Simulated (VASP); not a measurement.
# NaScTe2 (P1) in VASP: single point with r2SCAN

Aim: the single point of NaScTe2 with r2SCAN.

Program: VASP 6.6.1. These are calculated values, not measurements. Logs are shortened: lines on timing, memory, paths and dates and some standing lists are left out, and cuts for length are marked.

### Step 1. Starting point

The typed cell holds 4 atoms: a = 4.096 Å, b = 4.081 Å, c = 7.741 Å, α = 74.48°, β = 105.33°, γ = 119.86°.

The cell was built by a generator and needn't be a form met in nature.

### Step 2. Single point, r2SCAN

The input, POSCAR:

```
NaScTe2
1.0
    4.0957833700      0.0092978800     -0.0011923400
   -2.0398396700      3.5344487500      0.0088142000
   -2.0473297100      1.1919330200      7.3699173600
Na Sc Te
1 1 2
Direct
    0.0492740000      0.8858680000      0.9737310000
    0.5405010000      0.5516370000      0.4765860000
    0.2601410000      0.6851300000      0.7283620000
    0.6993350000      0.2751280000      0.2849740000
```

The input, INCAR.step1:

```
SYSTEM = NaScTe2
PREC     = Accurate       ! precision mode
ENCUT    = 520            ! plane-wave cutoff, eV
ISMEAR   = -1             ! smearing method
SIGMA    = 0.0216         ! smearing width, eV
LREAL    = .FALSE.        ! projectors in reciprocal space
LASPH    = .TRUE.         ! aspherical terms in the spheres
NELM     = 100            ! most SCF steps
NBANDS   = 23             ! bands
GGA      = PE             ! functional
ALGO     = Normal         ! electronic algorithm
EDIFF    = 1E-4           ! SCF threshold, eV
LWAVE    = .TRUE.         ! write WAVECAR
LCHARG   = .FALSE.        ! write CHGCAR
```

The input, INCAR.step2:

```
SYSTEM = NaScTe2
PREC     = Accurate       ! precision mode
ENCUT    = 520            ! plane-wave cutoff, eV
EDIFF    = 1E-7           ! SCF threshold, eV
ISMEAR   = -1             ! smearing method
SIGMA    = 0.0216         ! smearing width, eV
LREAL    = .FALSE.        ! projectors in reciprocal space
LASPH    = .TRUE.         ! aspherical terms in the spheres
NELM     = 100            ! most SCF steps
ALGO     = Normal         ! electronic algorithm
ISIF     = 2              ! what is computed and relaxed
LWAVE    = .FALSE.        ! write WAVECAR
LCHARG   = .FALSE.        ! write CHGCAR
METAGGA  = R2SCAN         ! meta-GGA
LMIXTAU  = .TRUE.       
NBANDS   = 23             ! bands
ISTART   = 1
```

The input, KPOINTS:

```
Automatic mesh
0
Gamma
  5 5 3
  0.5 0.5 0
```

Potentials or basis: VASP PAW PBE potentials, release 64 (Na_pv, Sc_sv, Te).

Command:

```
> cat potpaw_PBE.64/Na_pv/POTCAR potpaw_PBE.64/Sc_sv/POTCAR potpaw_PBE.64/Te/POTCAR > POTCAR
> cp INCAR.step1 INCAR
> mpirun -np 1 vasp_std > vasp.out
> cp INCAR.step2 INCAR
> mpirun -np 1 vasp_std > vasp.out
```

OUTCAR:

```text
SYSTEM = NaScTe2
   PREC = Accurate
   ENCUT = 520
   EDIFF = 1E-7
   ISMEAR = -1
   LREAL = .FALSE.
   LASPH = .TRUE.
   NELM = 100
   ISIF = 2
   METAGGA = R2SCAN
   ISTART = 1

 ion  position               nearest neighbor table
   1  0.049  0.886  0.974-   3 2.73   4 3.02   3 3.11   3 3.12   4 3.14
   2  0.541  0.552  0.477-   4 2.46   4 2.76   3 2.79   3 2.95   4 3.11   3 3.33
   3  0.260  0.685  0.728-   1 2.73   2 2.79   2 2.95   1 3.11   1 3.12   2 3.33
   4  0.699  0.275  0.285-   2 2.46   2 2.76   1 3.02   2 3.11   1 3.14

  LATTYP: Found a triclinic cell.
 ALAT       =     4.0969626271
 B/A-ratio  =     0.9997147814
 C/A-ratio  =     1.8855060806
 COS(alpha) =     0.0019354025
 COS(beta)  =     0.2610107477
 COS(gamma) =     0.5037831582

  Lattice vectors:

 A1 = (   2.0559437000,   3.5437466300,   0.0076218600)
 A2 = (   4.0957833700,   0.0092978800,  -0.0011923400)
 A3 = (   0.0074900400,   2.3425157300,  -7.3611031600)

Analysis of symmetry for initial positions (statically):
=====================================================================
 Subroutine PRICEL returns:
 Original cell was already a primitive cell.

 Routine SETGRP: Setting up the symmetry group for a
 triclinic supercell.

 Subroutine GETGRP returns: Found  1 space group operations
 (whereof  1 operations were pure point group operations)
 out of a pool of  2 trial point group operations.

The static configuration has the point symmetry C_1 .

Analysis of symmetry for dynamics (positions and initial velocities):
=====================================================================
 Subroutine PRICEL returns:
 Original cell was already a primitive cell.

 Routine SETGRP: Setting up the symmetry group for a
 triclinic supercell.

 Subroutine GETGRP returns: Found  1 space group operations
 (whereof  1 operations were pure point group operations)
 out of a pool of  2 trial point group operations.

The dynamic configuration has the point symmetry C_1 .

 Subroutine INISYM returns: Found  1 space group operations
 (whereof  1 operations are pure point group operations),
 and found     1 'primitive' translations

----------------------------------------------------------------------------------------

                                     Primitive cell

  volume of cell :     106.7803

  direct lattice vectors                    reciprocal lattice vectors
     4.095783370  0.009297880 -0.001192340     0.243847415  0.140619669  0.044997361
    -2.039839670  3.534448750  0.008814200    -0.000655044  0.282665964 -0.045897392
    -2.047329710  1.191933020  7.369917360     0.000040234 -0.000315310  0.135748904

  length of vectors
     4.095794097  4.080851815  7.741314175     0.285061775  0.286368726  0.135749276

  position of ions in fractional coordinates (direct lattice)
     0.049274000  0.885868000  0.973731000
     0.540501000  0.551637000  0.476586000
     0.260141000  0.685130000  0.728362000
     0.699335000  0.275128000  0.284974000

  ion indices of the primitive-cell ions
   primitive index   ion index
                 1           1
                 2           2
                 3           3
                 4           4

----------------------------------------------------------------------------------------

 KPOINTS: Automatic mesh

Automatic generation of k-mesh.
 Grid dimensions read from file:
 generate k-points for:    5    5    3

 Generating k-lattice:

  Cartesian coordinates                     Fractional coordinates (reciprocal lattice)
     0.048769483  0.028123934  0.008999472     0.200000000  0.000000000  0.000000000
    -0.000131009  0.056533193 -0.009179478    -0.000000000  0.200000000 -0.000000000
     0.000013411 -0.000105103  0.045249635     0.000000000  0.000000000  0.333333333

  Length of vectors
     0.057012355  0.057273745  0.045249759

  Shift w.r.t. Gamma in fractional coordinates (k-lattice)
     0.500000000  0.500000000  0.000000000

 Subroutine IBZKPT returns following result:
 ===========================================

 Found     38 irreducible k-points:

 Following reciprocal coordinates:
            Coordinates               Weight
  0.100000  0.100000  0.000000      2.000000
  0.300000  0.100000  0.000000      2.000000
  0.500000  0.100000  0.000000      2.000000
 -0.300000  0.100000  0.000000      2.000000
 -0.100000  0.100000 -0.000000      2.000000
  0.100000  0.300000 -0.000000      2.000000
[... 16 lines left out ...]
 -0.100000  0.300000  0.333333      2.000000
  0.100000  0.500000  0.333333      2.000000
 [... further k-points ...]
   k-points           NKPTS =     38   k-points in BZ     NKDIM =     38   number of bands    NBANDS=     23
   number of dos      NEDOS =    301   number of ions     NIONS =      4
   total plane-waves  NPLWV =  54000
   dimension x,y,z NGX =    30 NGY =   30 NGZ =   60
   dimension x,y,z NGXF=    60 NGYF=   60 NGZF=  120
   ions per type =               1   1   2
   NGX,Y,Z   is equivalent  to a cutoff of  12.18, 12.22, 12.89 a.u.
   NGXF,Y,Z  is equivalent  to a cutoff of  24.35, 24.44, 25.77 a.u.
 SYSTEM =  NaScTe2
   PREC   = accura    normal or accurate (medium, high low for compatibility)
   ISTART =      1    job   : 0-new  1-cont  2-samecut
   ICHARG =      0    charge: 1-file 2-atom 10-const
   ISPIN  =      1    spin polarized calculation?
   LNONCOLLINEAR =      F non collinear calculations
   LSORBIT =      F    spin-orbit coupling
   LASPH  =      T    aspherical Exc in radial PAW
   ENCUT  =  520.0 eV  38.22 Ry    6.18 a.u.   7.62  7.59 14.39*2*pi/ulx,y,z
   NELM   =    100;   NELMIN=  2; NELMDL=  0     # of ELM steps
   EDIFF  = 0.1E-06   stopping-criterion for ELM
   LREAL  =      F    real-space projection
   EDIFFG = 0.1E-05   stopping-criterion for IOM
   NSW    =      0    number of steps for IOM
   IBRION =     -1    ionic relax: 0-MD 1-quasi-New 2-CG
   NFREE  =      0    steps in history (QN), initial steepest desc. (CG)
   ISIF   =      2    stress and relaxation
   ISYM   =      2    0-nonsym 1-usesym 2-fastsym
   POTIM  = 0.5000    time-step for ionic-motion
   TEBEG  =    0.0;   TEEND  =   0.0 temperature during run
   PSTRESS=    0.0 pullay stress
   NELECT =      30.0000    total number of electrons
   NUPDOWN=      -1.0000    fix difference up-down
   EMIN   =  10.00;   EMAX   =-10.00  energy-range for DOS
   EFERMI =   0.00;   METHOD = LEGACY
   ISMEAR =    -1;   SIGMA  =   0.02  broadening in eV -4-tet -1-fermi 0-gaus
   EFERMI_NEDOS =   21; number of points for ismear=-14 and -15
   IALGO  =     38    algorithm
   IMIX   =      4    mixing-type and parameters
     AMIX     =   0.40;   BMIX     =  1.00
     AMIX_MAG =   1.60;   BMIX_MAG =  1.00
  volume/ion in A,a.u.               =      26.70       180.15
  Fermi-wavevector in a.u.,A,eV,Ry     =   1.072223  2.026207 15.642090  1.149661
  Thomas-Fermi vector in A             =   2.207986
   LORBIT       =      0    0 simple, 1 ext, 2 COOP (PROOUT), +10 PAW based schemes
   METAGGA = R2SCAN    functional components
   LHFCALC =     F    Hartree Fock is set to
   AEXX    =    0.0000 exact exchange contribution
   IVDW    =     0    specifies the selected vdW correction
   LEPSILON=     F    determine dielectric tensor
   LRPA    =     F    only Hartree local field effects (RPA)
 non-spin polarized calculation
  energy-cutoff  :      520.00
  volume of cell :      106.78
 maximum number of plane-waves:      2892
   NGX = 15   NGY = 15   NGZ = 29

 number of electron      29.9999996 magnetization

 Free energy of the ion-electron system (eV)
  ---------------------------------------------------
  ext. energy  EPLUGINS =         0.00000000
  ---------------------------------------------------
  free energy    TOTEN  =       -70.13585087 eV

  energy without entropy =      -70.13585087  energy(sigma->0) =      -70.13585087

 E-fermi :   5.2120     XC(G=0):  -9.6026

 val. band max:        4.7990151430   @ k =  -0.1000   0.1000  -0.0000
 cond. band min:       5.5973185663   @ k =   0.5000   0.5000  -0.0000
 fundamental gap:      0.7983034233
 Fermi energy:         5.2120060391

 k-point     1 :       0.1000    0.1000    0.0000
  band No.  band energies     occupation
      1     -47.1481      2.00000
      2     -24.8749      2.00000
      3     -24.8453      2.00000
      4     -24.8143      2.00000
      5     -20.1500      2.00000
      6     -20.1267      2.00000
[... 15 lines left out ...]
     22      11.0356      0.00000
     23      11.3369      0.00000

 k-point     2 :       0.3000    0.1000    0.0000
  band No.  band energies     occupation
      1     -47.1468      2.00000
      2     -24.8821      2.00000
      3     -24.8606      2.00000
      4     -24.8134      2.00000
      5     -20.1510      2.00000
      6     -20.1326      2.00000
[... 15 lines left out ...]
     22      10.6009      0.00000
     23      11.0246      0.00000

 k-point     3 :       0.5000    0.1000    0.0000
  band No.  band energies     occupation
      1     -47.1463      2.00000
      2     -24.8898      2.00000
      3     -24.8611      2.00000
      4     -24.8128      2.00000
      5     -20.1525      2.00000
      6     -20.1332      2.00000
[... 15 lines left out ...]
     22      10.4437      0.00000
     23      10.7667      0.00000
[... 495 lines left out ...]
 k-point    23 :      -0.1000    0.3000    0.3333
  band No.  band energies     occupation
      1     -47.1470      2.00000
      2     -24.8958      2.00000
      3     -24.8432      2.00000
      4     -24.8129      2.00000
      5     -20.1518      2.00000
      6     -20.1276      2.00000
[... 15 lines left out ...]
     22      10.5994      0.00000
     23      10.8674      0.00000

 k-point    24 :       0.1000    0.5000    0.3333
  band No.  band energies     occupation
      1     -47.1458      2.00000
      2     -24.9110      2.00000
      3     -24.8500      2.00000
      4     -24.8107      2.00000
      5     -20.1530      2.00000
      6     -20.1321      2.00000
[... 15 lines left out ...]
     22       9.9457      0.00000
     23      11.0032      0.00000

 [... further k-points ...]

------------------------ aborting loop because EDIFF is reached ----------------------------------------

  FORCE on cell =-STRESS in cart. coord.  units (eV):
  Direction    XX          YY          ZZ          XY          YZ          ZX
  --------------------------------------------------------------------------------------
  -------------------------------------------------------------------------------------
  Total        6.3628157      5.6790048      6.3218229     -3.4968902      3.2414234     -6.0790987
  in kB       95.4704503     85.2102543     94.8553765    -52.4688586     48.6357239    -91.2134370
  external PRESSURE =      91.8453604 kB  Pullay stress =       0.0000000 kB

 VOLUME and BASIS-vectors are now :
 -----------------------------------------------------------------------------
  energy-cutoff  :      520.00
  volume of cell :      106.78
      direct lattice vectors                 reciprocal lattice vectors
     4.095783370  0.009297880 -0.001192340     0.243847415  0.140619669  0.044997361
    -2.039839670  3.534448750  0.008814200    -0.000655044  0.282665964 -0.045897392
    -2.047329710  1.191933020  7.369917360     0.000040234 -0.000315310  0.135748904

 POSITION                                       TOTAL-FORCE (eV/Angst)
 -----------------------------------------------------------------------------------
     -3.59876      4.29214      7.18407        -0.561638      0.423003      0.407377
      0.11280      2.52282      3.51662        -2.065021      0.785801      2.928455
     -1.82327      3.29213      5.37370        -0.153705      0.240272     -0.560090
      1.71967      1.31860      2.10183         2.780364     -1.449076     -2.775743
 -----------------------------------------------------------------------------------
    total drift:                                0.000633      0.002472      0.020082

  FREE ENERGIE OF THE ION-ELECTRON SYSTEM (eV)
  ---------------------------------------------------
  free  energy   TOTEN  =       -70.1358508675 eV

  energy  without entropy=      -70.1358508671  energy(sigma->0) =      -70.13585087
```

Run time: 8.9 min. Hardware: 1 thread of Intel Xeon Platinum 8375C at 2.90GHz (Ice Lake), shared host; peak memory 0.29 GiB.

What came out:

| Quantity | Value |
| --- | --- |
| Free energy | -70.1359 eV |
| Pressure | 9.2 GPa |
| Largest force | 4.187 eV/Å |
| Band gap on the k mesh | 0.80 eV, indirect (least direct gap 1.34 eV) |

Forces in eV/Å, atoms in the order of the input:
```
Na  -0.562  0.423  0.407
Sc  -2.065  0.786  2.928
Te  -0.154  0.240 -0.560
Te   2.780 -1.449 -2.776
```

Levels at points of the mesh, in eV from the valence-band top:
| k point | band 13 | band 14 | band 15 | band 16 | band 17 | band 18 |
| --- | --- | --- | --- | --- | --- | --- |
| (0.50, 0.50, 0.00) | -2.24 | -1.91 | -1.19 | 0.80 | 2.10 | 2.35 |

Caveat: the PAW data sets were made with another functional, which shifts forces and pressure a little; spin-orbit coupling is left out, which moves the levels of the heavy elements.
